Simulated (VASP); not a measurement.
A convergence study with VASP on Si (diamond): one setting is varied, all else stays as given below, so the limit is that of these other settings.

```yaml
crystal:
  lattice:
    - [0.00000, 2.71550, 2.71550]
    - [2.71550, 0.00000, 2.71550]
    - [2.71550, 2.71550, 0.00000]
  atoms:
    - { symbol: Si, position: [0.00000, 0.00000, 0.00000] }
    - { symbol: Si, position: [0.25000, 0.25000, 0.25000] }
```

Level of theory: LDA (Ceperley-Alder, Perdew-Zunger), VASP's LDA PAW potentials (set 64) (plane waves; VASP). The tightest run used: 550 eV cut-off, 13×13×13 Monkhorst-Pack mesh, Gaussian smearing of 0.050 eV, potentials Si.

| setting | E (eV/atom) | pressure (GPa) | irreducible k-points |
|---|---|---|---|
| 1×1×1 mesh | 2.6787 | 39.55 | 1 |
| 2×2×2 mesh | -5.8727 | -1.09 | 2 |
| 3×3×3 mesh | -5.6372 | 0.44 | 4 |
| 4×4×4 mesh | -5.9571 | -1.46 | 10 |
| 5×5×5 mesh | -5.9242 | -1.26 | 10 |
| 6×6×6 mesh | -5.9585 | -1.46 | 28 |

**Question.** These are the cheaper rows. Estimate the results at 13×13×13 mesh, and how far the last row shown lies from them.

**Answer.** 
| quantity | tightest run | last row shown is off by |
|---|---|---|
| E (eV/atom) | -5.9585 | 0.0000 |
| pressure (GPa) | -1.46 | 0.00 |

The compound is Si in the diamond structure. The cell was not relaxed at this level.
